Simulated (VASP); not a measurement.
# SiH2OF4 in VASP: notebook

Runs on SiH2OF4. Level: r2SCAN+D3(BJ). Tasks: single point.

Everything below comes from runs of VASP 6.6.1. Logs are shortened: lines on timing, memory, paths and dates and some standing lists are left out, and cuts for length are marked.

## 1. Starting point

The cell holds a amorphous, 40 atoms: a = 8.123 Å, b = 8.123 Å, c = 8.123 Å, α = 90.00°, β = 90.00°, γ = 90.00°.

The cell was built by a generator and needn't be a form met in nature.

## 2. Single point, r2SCAN+D3(BJ)

POSCAR reads:

```
SiH2OF4
1.0
    8.1230960000      0.0000000000      0.0000000000
    0.0000000000      8.1230960000      0.0000000000
    0.0000000000      0.0000000000      8.1230960000
Si F O H
5 20 5 10
Direct
    0.7861903885      0.3654641038      0.3332350129
    0.3179575866      0.6065544467      0.7409490175
    0.1320555611      0.7786686259      0.2548904999
    0.8154033881      0.1947533305      0.8221126526
    0.3395134072      0.1803499552      0.0638303425
    0.7469196474      0.4683066653      0.1754380350
    0.7691771709      0.4804818261      0.4788075876
    0.6654851795      0.2162845299      0.3558126113
    0.9710460150      0.2944690054      0.3309329349
    0.5083775940      0.5657202623      0.7679461132
    0.2659207770      0.5312875780      0.5712107797
    0.2319682052      0.5283576607      0.8882327625
    0.3149291846      0.8017386474      0.7357539539
    0.3088723807      0.6961385166      0.2519113402
    0.0318351525      0.6112201555      0.2777019993
    0.1669437367      0.8861153432      0.4275340338
    0.1421871661      0.8698284496      0.0814221573
    0.9094808186      0.3672491375      0.7950786252
    0.7984394128      0.1688764973      1.0167059456
    0.6350041905      0.2201992935      0.7453685147
    0.8925907068      0.0521968471      0.7396194751
    0.4530907920      0.3305636176      0.0507441990
    0.3594565422      0.1054893356      0.2345041841
    0.1594465952      0.2079010269      0.0296808015
    0.4162944769      0.0508549942     -0.0522584000
    0.6215610403      0.8251410546      0.3974592938
   -0.0241779735      0.7016413446      0.7105049602
    0.7835066827      0.7988949041      0.9736435467
    0.9207449967      0.8887498067      0.2582635980
    0.2260468176      0.1730251618      0.6763677297
    0.5707675990      0.9309504652      0.3928797591
    0.5511814707      0.7605966986      0.3222047357
   -0.0496362471      0.8115132457      0.6675779777
   -0.1050830865      0.6235307326      0.6606348121
    0.8599430562      0.7380437213      0.8982658829
    0.7131763554      0.7010135052      0.9978338308
    0.8592290427      0.8702470093      0.1490933999
    0.8326874384      0.8552650369      0.3353031898
    0.1993697969      0.1912201949      0.5617316353
    0.3006612257      0.0785045505      0.6552550899
```

INCAR.step1 reads:

```
SYSTEM = SiH2OF4
PREC = Accurate ; ENCUT = 520
ISMEAR = -1 ; SIGMA = 0.02
LREAL = Auto ; LASPH = .TRUE.
NELM = 100 ; NBANDS = 126
GGA = PE ; ALGO = Normal
EDIFF = 1E-4 ; LWAVE = .TRUE.
LCHARG = .FALSE.
```

INCAR.step2 reads:

```
SYSTEM = SiH2OF4
PREC = Accurate ; ENCUT = 520
EDIFF = 1E-6 ; ISMEAR = -1
SIGMA = 0.02 ; LREAL = Auto
LASPH = .TRUE. ; NELM = 100
ALGO = Normal ; ISIF = 2
LWAVE = .FALSE. ; LCHARG = .FALSE.
METAGGA = R2SCAN ; LMIXTAU = .TRUE.
IVDW = 12 ; VDW_S6 = 1.0
VDW_S8 = 0.78981345 ; VDW_A1 = 0.49484001
VDW_A2 = 5.73083694 ; NBANDS = 126
ISTART = 1
```

KPOINTS reads:

```
Automatic mesh
0
G
  1 1 1
  0 0 0
```

Potentials or basis: VASP PAW PBE potentials, release 64 (Si, F, O, H).

Command:

```bash
$ cat potpaw_PBE.64/Si/POTCAR potpaw_PBE.64/F/POTCAR potpaw_PBE.64/O/POTCAR potpaw_PBE.64/H/POTCAR > POTCAR
$ cp INCAR.step1 INCAR
$ mpirun -np 1 vasp_gam > vasp.out
$ cp INCAR.step2 INCAR
$ mpirun -np 1 vasp_gam > vasp.out
```

OUTCAR:

```text
SYSTEM = SiH2OF4
   PREC = Accurate
   ENCUT = 520
   EDIFF = 1E-6
   ISMEAR = -1
   LREAL = Auto
   LASPH = .TRUE.
   NELM = 100
   ISIF = 2
   METAGGA = R2SCAN
   IVDW = 12
   ISTART = 1
 IVDW          = 12

 ion  position               nearest neighbor table
   1  0.786  0.365  0.333-   7 1.51   6 1.56   8 1.57   9 1.61
   2  0.318  0.607  0.741-  12 1.52  11 1.57  13 1.59  10 1.60
   3  0.132  0.779  0.255-  14 1.59  17 1.59  15 1.60  16 1.68  29 1.94
   4  0.815  0.195  0.822-  21 1.48  19 1.60  20 1.61  18 1.61
   5  0.340  0.180  0.064-  24 1.51  23 1.52  22 1.53  25 1.54
   6  0.747  0.468  0.175-   1 1.56
   7  0.769  0.480  0.479-   1 1.51
   8  0.665  0.216  0.356-   1 1.57
   9  0.971  0.294  0.331-   1 1.61
  10  0.508  0.566  0.768-   2 1.60
  11  0.266  0.531  0.571-   2 1.57
[... 12 lines left out ...]
  24  0.159  0.208  0.030-   5 1.51
  25  0.416  0.051  0.948-   5 1.54
  26  0.622  0.825  0.397-  31 0.95  32 0.99
  27  0.976  0.702  0.711-  33 0.98  34 1.00
  28  0.784  0.799  0.974-  36 1.00  35 1.00
  29  0.921  0.889  0.258-  38 0.99  37 1.03   3 1.94
  30  0.226  0.173  0.676-  39 0.97  40 0.99
  31  0.571  0.931  0.393-  26 0.95
  32  0.551  0.761  0.322-  26 0.99
  33  0.950  0.812  0.668-  27 0.98
  34  0.895  0.624  0.661-  27 1.00
  35  0.860  0.738  0.898-  28 1.00
  36  0.713  0.701  0.998-  28 1.00
  37  0.859  0.870  0.149-  29 1.03
  38  0.833  0.855  0.335-  29 0.99
  39  0.199  0.191  0.562-  30 0.97
  40  0.301  0.079  0.655-  30 0.99

  LATTYP: Found a simple cubic cell.
 ALAT       =     8.1230960000

  Lattice vectors:

 A1 = (   8.1230960000,   0.0000000000,   0.0000000000)
 A2 = (   0.0000000000,   8.1230960000,   0.0000000000)
 A3 = (   0.0000000000,   0.0000000000,   8.1230960000)

Analysis of symmetry for initial positions (statically):
=====================================================================
 Subroutine PRICEL returns:
 Original cell was already a primitive cell.

 Routine SETGRP: Setting up the symmetry group for a
 simple cubic supercell.

 Subroutine GETGRP returns: Found  1 space group operations
 (whereof  1 operations were pure point group operations)
 out of a pool of 48 trial point group operations.

The static configuration has the point symmetry C_1 .

Analysis of symmetry for dynamics (positions and initial velocities):
=====================================================================
 Subroutine PRICEL returns:
 Original cell was already a primitive cell.

 Routine SETGRP: Setting up the symmetry group for a
 simple cubic supercell.

 Subroutine GETGRP returns: Found  1 space group operations
 (whereof  1 operations were pure point group operations)
 out of a pool of 48 trial point group operations.

The dynamic configuration has the point symmetry C_1 .

 Subroutine INISYM returns: Found  1 space group operations
 (whereof  1 operations are pure point group operations),
 and found     1 'primitive' translations

----------------------------------------------------------------------------------------

                                     Primitive cell

  volume of cell :     536.0000

  direct lattice vectors                    reciprocal lattice vectors
     8.123096000  0.000000000  0.000000000     0.123105771  0.000000000  0.000000000
     0.000000000  8.123096000  0.000000000     0.000000000  0.123105771  0.000000000
     0.000000000  0.000000000  8.123096000     0.000000000  0.000000000  0.123105771

  length of vectors
     8.123096000  8.123096000  8.123096000     0.123105771  0.123105771  0.123105771

  position of ions in fractional coordinates (direct lattice)
     0.786190389  0.365464104  0.333235013
     0.317957587  0.606554447  0.740949018
     0.132055561  0.778668626  0.254890500
     0.815403388  0.194753330  0.822112653
     0.339513407  0.180349955  0.063830342
     0.746919647  0.468306665  0.175438035
[... 32 lines left out ...]
     0.199369797  0.191220195  0.561731635
     0.300661226  0.078504550  0.655255090

  ion indices of the primitive-cell ions
   primitive index   ion index
                 1           1
                 2           2
                 3           3
                 4           4
                 5           5
                 6           6
[... 32 lines left out ...]
                39          39
                40          40

----------------------------------------------------------------------------------------

 KPOINTS: Automatic mesh

Automatic generation of k-mesh.
 Grid dimensions read from file:
 generate k-points for:    1    1    1

 Generating k-lattice:

  Cartesian coordinates                     Fractional coordinates (reciprocal lattice)
     0.123105771  0.000000000  0.000000000     1.000000000  0.000000000  0.000000000
     0.000000000  0.123105771  0.000000000     0.000000000  1.000000000  0.000000000
     0.000000000  0.000000000  0.123105771     0.000000000  0.000000000  1.000000000

  Length of vectors
     0.123105771  0.123105771  0.123105771

  Shift w.r.t. Gamma in fractional coordinates (k-lattice)
     0.000000000  0.000000000  0.000000000

 Subroutine IBZKPT returns following result:
 ===========================================

 Found      1 irreducible k-points:

 Following reciprocal coordinates:
            Coordinates               Weight
  0.000000  0.000000  0.000000      1.000000
   k-points           NKPTS =      1   k-points in BZ     NKDIM =      1   number of bands    NBANDS=    126
   number of dos      NEDOS =    301   number of ions     NIONS =     40
   total plane-waves  NPLWV = 216000
   dimension x,y,z NGX =    60 NGY =   60 NGZ =   60
   dimension x,y,z NGXF=   120 NGYF=  120 NGZF=  120
   ions per type =               5  20   5  10
   NGX,Y,Z   is equivalent  to a cutoff of  12.28, 12.28, 12.28 a.u.
   NGXF,Y,Z  is equivalent  to a cutoff of  24.56, 24.56, 24.56 a.u.
 SYSTEM =  SiH2OF4
   PREC   = accura    normal or accurate (medium, high low for compatibility)
   ISTART =      1    job   : 0-new  1-cont  2-samecut
   ICHARG =      0    charge: 1-file 2-atom 10-const
   ISPIN  =      1    spin polarized calculation?
   LNONCOLLINEAR =      F non collinear calculations
   LSORBIT =      F    spin-orbit coupling
   LASPH  =      T    aspherical Exc in radial PAW
   ENCUT  =  520.0 eV  38.22 Ry    6.18 a.u.  15.10 15.10 15.10*2*pi/ulx,y,z
   NELM   =    100;   NELMIN=  2; NELMDL=  0     # of ELM steps
   EDIFF  = 0.1E-05   stopping-criterion for ELM
   LREAL  =      T    real-space projection
   EDIFFG = 0.1E-04   stopping-criterion for IOM
   NSW    =      0    number of steps for IOM
[... 5 lines left out ...]
   TEBEG  =    0.0;   TEEND  =   0.0 temperature during run
   PSTRESS=    0.0 pullay stress
   NELECT =     200.0000    total number of electrons
   NUPDOWN=      -1.0000    fix difference up-down
   EMIN   =  10.00;   EMAX   =-10.00  energy-range for DOS
   EFERMI =   0.00;   METHOD = LEGACY
   ISMEAR =    -1;   SIGMA  =   0.02  broadening in eV -4-tet -1-fermi 0-gaus
   EFERMI_NEDOS =   21; number of points for ismear=-14 and -15
   IALGO  =     38    algorithm
   IMIX   =      4    mixing-type and parameters
     AMIX     =   0.40;   BMIX     =  1.00
     AMIX_MAG =   1.60;   BMIX_MAG =  1.00
  volume/ion in A,a.u.               =      13.40        90.43
  Fermi-wavevector in a.u.,A,eV,Ry     =   1.178591  2.227215 18.899547  1.389078
  Thomas-Fermi vector in A             =   2.314917
   LORBIT       =      0    0 simple, 1 ext, 2 COOP (PROOUT), +10 PAW based schemes
   METAGGA = R2SCAN    functional components
   LHFCALC =     F    Hartree Fock is set to
   AEXX    =    0.0000 exact exchange contribution
   IVDW    =    12    specifies the selected vdW correction
   LEPSILON=     F    determine dielectric tensor
   LRPA    =     F    only Hartree local field effects (RPA)
 non-spin polarized calculation
  energy-cutoff  :      520.00
  volume of cell :      536.00
 maximum number of plane-waves:      7206
   NGX = 31   NGY = 31   NGZ = 31

 number of electron     199.9999977 magnetization

 Free energy of the ion-electron system (eV)
  ---------------------------------------------------
  ext. energy  EPLUGINS =         0.00000000
  ---------------------------------------------------
  free energy    TOTEN  =      -266.19760734 eV

  energy without entropy =     -266.19760734  energy(sigma->0) =     -266.19760734

 E-fermi :  -1.8473     XC(G=0):  -7.8524

 val. band max:       -2.3319769080   @ k =   0.0000   0.0000   0.0000
 cond. band min:       2.9614537634   @ k =   0.0000   0.0000   0.0000
 fundamental gap:      5.2934306714
 Fermi energy:        -1.8472921745

 k-point     1 :       0.0000    0.0000    0.0000
  band No.  band energies     occupation
      1     -28.9864      2.00000
      2     -28.7383      2.00000
      3     -28.4063      2.00000
      4     -27.8951      2.00000
      5     -27.8615      2.00000
      6     -27.6687      2.00000
[... 104 lines left out ...]
    111       7.2069      0.00000
    112       7.3314      0.00000
 [bands above 112 left out]

------------------------ aborting loop because EDIFF is reached ----------------------------------------

 Edisp (eV)   -1.04783

 E8    (eV) :    -0.2140

  FORCE on cell =-STRESS in cart. coord.  units (eV):
  Direction    XX          YY          ZZ          XY          YZ          ZX
  --------------------------------------------------------------------------------------
  -------------------------------------------------------------------------------------
  Total      -1.88187     1.02682     3.60301    -3.14124     0.02804    -4.50082
  in kB      -5.62517     3.06929    10.76988    -9.38959     0.08382   -13.45355
  external pressure =        2.74 kB  Pullay stress =        0.00 kB

 VOLUME and BASIS-vectors are now :
 -----------------------------------------------------------------------------
  energy-cutoff  :      520.00
  volume of cell :      536.00
      direct lattice vectors                 reciprocal lattice vectors
     8.123096000  0.000000000  0.000000000     0.123105771  0.000000000  0.000000000
     0.000000000  8.123096000  0.000000000     0.000000000  0.123105771  0.000000000
     0.000000000  0.000000000  8.123096000     0.000000000  0.000000000  0.123105771

 POSITION                                       TOTAL-FORCE (eV/Angst)
 -----------------------------------------------------------------------------------
      6.38630      2.96870      2.70690         2.058654     -1.843753     -1.800417
      2.58280      4.92710      6.01880         1.752968      1.243950     -1.331814
      1.07270      6.32520      2.07050        -1.386092      1.931428      2.090719
      6.62360      1.58200      6.67810        -2.685731      4.595801      2.460273
      2.75790      1.46500      0.51850         1.431366     -0.934359     -1.107645
      6.06730      3.80410      1.42510        -0.206199     -0.073645     -0.260475
[... 32 lines left out ...]
      1.61950      1.55330      4.56300        -0.461975      0.574897      0.014007
      2.44230      0.63770      5.32270        -0.600567      0.624581      0.926831
 -----------------------------------------------------------------------------------
    total drift:                                0.004780      0.012556     -0.003518

  FREE ENERGIE OF THE ION-ELECTRON SYSTEM (eV)
  ---------------------------------------------------
  free  energy   TOTEN  =      -267.2454355694 eV

  energy  without entropy=     -267.2454355694  energy(sigma->0) =     -267.24543557
```

Wall time 3.2 min (1 thread of AMD EPYC 9R14 (Zen 4), shared host); peak memory 0.53 GiB.

What came out:

* Free energy: -267.2454 eV
* Pressure: 0.3 GPa
* Largest force: 5.864 eV/Å
* Band gap on the k mesh: 5.29 eV, direct
* Dispersion energy per atom: -0.026 eV

Forces in eV/Å, atoms in the order of the input:
```
Si   2.059 -1.844 -1.800
Si   1.753  1.244 -1.332
Si  -1.386  1.931  2.091
Si  -2.686  4.596  2.460
Si   1.431 -0.934 -1.108
F   -0.206 -0.074 -0.260
F   -0.347  1.480  2.151
F   -0.035  0.051 -0.098
F   -1.430  0.304  0.018
F   -0.326  0.028 -0.161
F   -0.103  0.030  0.047
F   -1.164 -0.483  1.298
F   -0.270 -0.698  0.093
F    1.294 -0.404 -0.272
F    0.002 -0.227 -0.081
F   -0.319 -0.942 -1.449
F    0.425 -0.206 -0.379
F   -0.523 -1.357  0.078
F    0.136  0.013 -1.067
F    1.197 -0.209  0.393
F    1.875 -3.112 -1.869
F    0.550  1.616  0.060
F    0.103 -0.675  2.559
F   -2.446  0.807 -0.479
F    0.331 -0.854 -0.948
O   -0.197 -0.964 -0.709
O   -1.096 -0.431 -0.498
O   -0.441 -2.246 -0.110
O   -0.922 -0.291 -0.657
O    1.042 -1.151 -0.925
H   -0.251  0.744  0.117
H    0.414  0.280  0.664
H    0.231 -0.692  0.075
H    0.999  0.981  0.403
H    0.177  1.068  0.155
H    0.218  1.341  0.107
H    0.836  0.038  0.322
H    0.135  0.043  0.171
H   -0.462  0.575  0.014
H   -0.601  0.625  0.927
```

Caveat: the PAW data sets were made with another functional, which shifts forces and pressure a little. r2SCAN opens gaps a little over a GGA but as a rule still falls short of measured ones.

[end of part 1 of 2]
